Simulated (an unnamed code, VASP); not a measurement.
NiS3 in VASP and in the unnamed code

INCAR

```
PREC = Accurate
ENCUT = 600
EDIFF = 1E-6
ISMEAR = 0
SIGMA = 0.1
LREAL = F
LASPH = T
NELM = 150
ALGO = Normal
ISIF = 3
LWAVE = F
LCHARG = F
ISPIN = 2
MAGMOM = 0.72 0 0 0
LORBIT = 11
LMAXMIX = 4
GGA = PE
IBRION = 2
NSW = 90
EDIFFG = -0.04
```

KPOINTS

```
Automatic mesh
0
Gamma
  4 4 4
```

File POSCAR:

```
NiS3
1.0
    4.1448856936      0.0000000000      0.0000000000
    0.0000000000      4.1448856936      0.0000000000
    0.0000000000      0.0000000000      4.1448856936
Ni S
1 3
Direct
    0.0000000000      0.0000000000      0.0000000000
    0.0000000000      0.5000000000      0.5000000000
    0.5000000000      0.0000000000      0.5000000000
    0.5000000000      0.5000000000      0.0000000000
```

Input for the unnamed code:

```yaml
crystal:
  lattice:
    - [4.1448856936, 0.0, 0.0]
    - [0.0, 4.1448856936, 0.0]
    - [0.0, 0.0, 4.1448856936]
  atoms:
    - { symbol: Ni, position: [0.0, 0.0, 0.0], spin: 0.72 }
    - { symbol: S, position: [0.0, 0.5, 0.5] }
    - { symbol: S, position: [0.5, 0.0, 0.5] }
    - { symbol: S, position: [0.5, 0.5, 0.0] }
basis:
  ecutwfc: 420
kpoints:
  mp_grid: { grid: [4, 4, 4] }
hamiltonian:
  xc: pbe
scf:
  occupations: { method: gaussian, width: 0.1 }
  lower_state_search: "off"
output:
  forces: true
  stress: true
  eigenvalues: true
  populations: true
magnetization:
  spin_polarized: true
relax:
  adjacent_minimum: "off"
  f_tol: 0.04
  max_steps: 70
  cell: { stress_tol: 0.4 }
```

Alike in both runs: task relaxation of cell and atoms; functional PBE; k mesh 4 × 4 × 4; occupations gaussian, width 0.1 eV; collinear spin.

|  | VASP | unnamed code |
| --- | --- | --- |
| version | VASP 6.6.1 | unnamed code |
| potentials or method | VASP PAW PBE potentials, release 64 (Ni, S) | scalar-relativistic, plane waves, PAW |
| plane-wave cutoff (eV) | 600 | 420 |
| valence electrons in the cell | 28 | 36 |

The unnamed code gave:

```
gap on the k mesh at the Fermi level, each at its own relaxed structure (eV) : none
net moment per atom (μB)                                                     : 0.16
size of the moment on the site where the two differ most (μB)                : 0.48
relaxed volume (Å³/atom)                                                     : 15.03
relaxed cell length with the largest relative difference (Å)                 : 3.917
energy change over the relaxation (meV/atom)                                 : -100
```

Estimate VASP's values.

gap on the k mesh at the Fermi level, each at its own relaxed structure (eV): none; net moment per atom (μB): 0.00; size of the moment on the site where the two differ most (μB): 0.00; relaxed volume (Å³/atom): 14.94; relaxed cell length with the largest relative difference (Å): 3.910; energy change over the relaxation (meV/atom): -99.

The net moments differ so much that the two runs ended in different magnetic states, which moves the other rows too. Site moments also hang on the region over which each program counts them. A gap of «none» marks a metal or a gap that the smearing closes. The two sets of potentials don't hold the same shells in valence.

Caveats: the k mesh is coarse (spacing up to 0.38 Å⁻¹), so the values aren't converged; the volume moved by over 15 % (VASP).

How long it took:

- unnamed code: 20 s of wall time on 1 thread of an Arm Neoverse V1, started by `dft run input.yaml --threads 1 --pin off --max-ram 2560MiB --backend cpu --events-out ev --progress --plain --runs-dir out`.

Each time is that of a single run on a shared host, so it is rough. The unnamed code's time covers its whole relaxation, of 5 steps. The unnamed code was a development build. These times show the scale of the cost.
